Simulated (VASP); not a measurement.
Calculation: revPBE GGA, VASP's PBE PAW potentials (set 64) (plane waves; VASP).

VASP ran on this input.

### POSCAR
```
Te
1.0
  2.3970829626  -4.1518691106   0.0000000000
  2.3970829626   4.1518691106   0.0000000000
  0.0000000000   0.0000000000   5.8906737078
Te
3
Cart
  0.5924617980   1.0261738440   3.9271177688
  3.6092423293  -0.0000000000   0.0000000000
  0.5924617980  -1.0261738440   1.9635559390
```

### INCAR
```
PREC = Accurate
NSW = 60   ! most ionic steps
EDIFF = 1E-6
LMAXMIX = 4   ! l cut-off of mixed one-centre charges
ALGO = Normal
GGA = RE   ! revPBE
SIGMA = 0.05   ! width (eV)
ISMEAR = 0   ! Gaussian
ENCUT = 520   ! plane-wave cut-off (eV)
LREAL = .FALSE.   ! projection in real space or not
EDIFFG = -0.02
LCHARG = .FALSE.
ISIF = 3
SYSTEM = Te
LASPH = .TRUE.
NELM = 100
IBRION = 2
LWAVE = .FALSE.
```

**KPOINTS**
```
Automatic
0
G
 5 5 4
```

POTCAR, in this order: Te (PBE.64 set). Program: vasp_std.

Output of the run:

File OSZICAR:
```
       N       E                     dE             d eps       ncg     rms          rms(c)
DAV:   1     0.833390500113E+02    0.83339E+02   -0.65083E+03   442   0.110E+03
DAV:   2    -0.253264405148E+01   -0.85872E+02   -0.81635E+02   615   0.152E+02
DAV:   3    -0.840900105278E+01   -0.58764E+01   -0.58293E+01   527   0.465E+01
DAV:   4    -0.852896204147E+01   -0.11996E+00   -0.11989E+00   587   0.792E+00
DAV:   5    -0.853074051978E+01   -0.17785E-02   -0.17785E-02   575   0.918E-01    0.103E+01
DAV:   6    -0.851163510339E+01    0.19105E-01   -0.26957E-02   467   0.111E+00    0.666E+00
DAV:   7    -0.851103902721E+01    0.59608E-03   -0.62442E-02   457   0.175E+00    0.377E-01
DAV:   8    -0.851002997006E+01    0.10091E-02   -0.10407E-02   462   0.643E-01    0.157E-01
DAV:   9    -0.851014712817E+01   -0.11716E-03   -0.32790E-04   557   0.134E-01    0.942E-02
DAV:  10    -0.851031163451E+01   -0.16451E-03   -0.20705E-04   462   0.988E-02    0.124E-02
DAV:  11    -0.851031823194E+01   -0.65974E-05   -0.23693E-05   467   0.326E-02    0.900E-03
DAV:  12    -0.851032181826E+01   -0.35863E-05   -0.60948E-06   472   0.165E-02    0.368E-03
DAV:  13    -0.851032253842E+01   -0.72016E-06   -0.15927E-06   387   0.822E-03
   1 F= -.85103225E+01 E0= -.85103225E+01  d E =-.851032E+01
       N       E                     dE             d eps       ncg     rms          rms(c)
DAV:   1    -0.851075930408E+01   -0.43749E-03   -0.16793E-02   447   0.710E-01    0.160E-01
DAV:   2    -0.851060075212E+01    0.15855E-03   -0.74097E-04   462   0.165E-01    0.699E-02
DAV:   3    -0.851050693456E+01    0.93818E-04   -0.85850E-05   492   0.510E-02    0.266E-02
DAV:   4    -0.851047161831E+01    0.35316E-04   -0.60496E-05   467   0.373E-02    0.354E-02
DAV:   5    -0.851047134981E+01    0.26850E-06   -0.35004E-06   472   0.119E-02
   2 F= -.85104713E+01 E0= -.85104713E+01  d E =-.148811E-03
       N       E                     dE             d eps       ncg     rms          rms(c)
DAV:   1    -0.851052531695E+01   -0.53699E-04   -0.15302E-03   447   0.215E-01    0.466E-02
DAV:   2    -0.851051186123E+01    0.13456E-04   -0.68084E-05   457   0.500E-02    0.220E-02
DAV:   3    -0.851050529886E+01    0.65624E-05   -0.77798E-06   497   0.154E-02    0.818E-03
DAV:   4    -0.851050396927E+01    0.13296E-05   -0.57174E-06   457   0.114E-02    0.105E-02
DAV:   5    -0.851050406037E+01   -0.91098E-07   -0.24330E-07   221   0.353E-03
   3 F= -.85105041E+01 E0= -.85105041E+01  d E =-.181522E-03
```

File OUTCAR:
```
------------------------ aborting loop because EDIFF is reached ----------------------------------------
  FORCE on cell =-STRESS in cart. coord.  units (eV):
  Direction    XX          YY          ZZ          XY          YZ          ZX
  --------------------------------------------------------------------------------------
  Total       -0.0361995     -0.0361995     -0.0162618      0.0000000      0.0000000      0.0000000
  in kB       -0.4935542     -0.4935541     -0.2217176      0.0000000      0.0000000      0.0000000
  external PRESSURE =      -0.4029420 kB  Pullay stress =       0.0000000 kB
  volume of cell :      117.51
      direct lattice vectors                 reciprocal lattice vectors
     2.398228848 -4.153853841 -0.000000000     0.208487193 -0.120370148  0.000000000
     2.398228848  4.153853841  0.000000000     0.208487193  0.120370148 -0.000000000
     0.000000000  0.000000000  5.898017344    -0.000000000 -0.000000000  0.169548501
 POSITION                                       TOTAL-FORCE (eV/Angst)
 -----------------------------------------------------------------------------------
      0.59347      1.02793      3.93201         0.007817      0.013539      0.000000
      3.60951      0.00000      0.00000        -0.015633      0.000000      0.000000
      0.59347     -1.02793      1.96600         0.007817     -0.013539     -0.000000
 -----------------------------------------------------------------------------------
    total drift:                               -0.000152     -0.000407      0.000011
  FREE ENERGIE OF THE ION-ELECTRON SYSTEM (eV)
  ---------------------------------------------------
  free  energy   TOTEN  =        -8.5105040604 eV

  energy  without entropy=       -8.5105040604  energy(sigma->0) =       -8.51050406

 reached required accuracy - stopping structural energy minimisation
```
(Selected blocks of OUTCAR.)

File CONTCAR:
```
Te
   1.00000000000000
     2.3982288475968896   -4.1538538411027943   -0.0000000000000000
     2.3982288475968896    4.1538538411027943    0.0000000000000000
     0.0000000000000000    0.0000000000000000    5.8980173440867478
  Te
     3
Direct
     0.0000000000000081    0.2474638327951713    0.6666669999999968
     0.7525361672048206    0.7525361672048206    0.0000000000000000
     0.2474638327951713    0.0000000000000081    0.3333330000000032
```

OUTCAR:
```
 val. band max:        4.3191540404   @ k =   0.4000   0.2000   0.5000

 cond. band min:       5.1192641678   @ k =   0.0000   0.0000   0.5000


 Fermi energy:         4.5852073089

 k-point     1 :       0.0000    0.0000    0.0000
  band No.  band energies     occupation
      1      -8.6111      2.00000
      2      -5.5919      2.00000
      3      -5.5919      2.00000
      4       1.3876      2.00000
      5       1.4595      2.00000
      6       1.4595      2.00000
      7       2.8439      2.00000
      8       2.8439      2.00000
      9       3.8491      2.00000
     10       5.5036      0.00000
     11       5.5036      0.00000
     12       5.8992      0.00000
     13       9.6206      0.00000

 k-point     2 :       0.2000   -0.0000    0.0000
  band No.  band energies     occupation
      1      -8.4456      2.00000
      2      -5.7118      2.00000
      3      -5.5722      2.00000
      4       0.5651      2.00000
      5       0.9798      2.00000
      6       1.4098      2.00000
      7       2.9937      2.00000
      8       3.2949      2.00000
      9       3.6635      2.00000
     10       5.4741      0.00000
     11       5.5503      0.00000
     12       6.0783      0.00000
     13       9.1273      0.00000

 k-point     3 :       0.4000   -0.0000    0.0000
  band No.  band energies     occupation
      1      -8.1052      2.00000
      2      -6.0212      2.00000
      3      -5.5362      2.00000
      4       0.1669      2.00000
      5       0.5375      2.00000
      6       1.2682      2.00000
      7       2.0527      2.00000
      8       3.1864      2.00000
      9       3.5359      2.00000
     10       5.5799      0.00000
     11       5.7457      0.00000
     12       7.3978      0.00000
     13       8.3278      0.00000

 k-point     4 :       0.2000    0.2000    0.0000
  band No.  band energies     occupation
      1      -8.1835      2.00000
      2      -5.8715      2.00000
      3      -5.6234      2.00000
...
```

Unless said otherwise, spin-orbit coupling is left out, though it shifts the bands of the heavy elements here. The band edges printed are those on the 5 5 4 mesh only. It misses the H point (1/3, 1/3, 1/2), near which trigonal tellurium has its band edges, so the gap between them is too wide.

The compound is Te in the trig structure. This run relaxes it. Symmetry was kept, so distortions that lower it aren't found. The start is the result of an earlier pass.
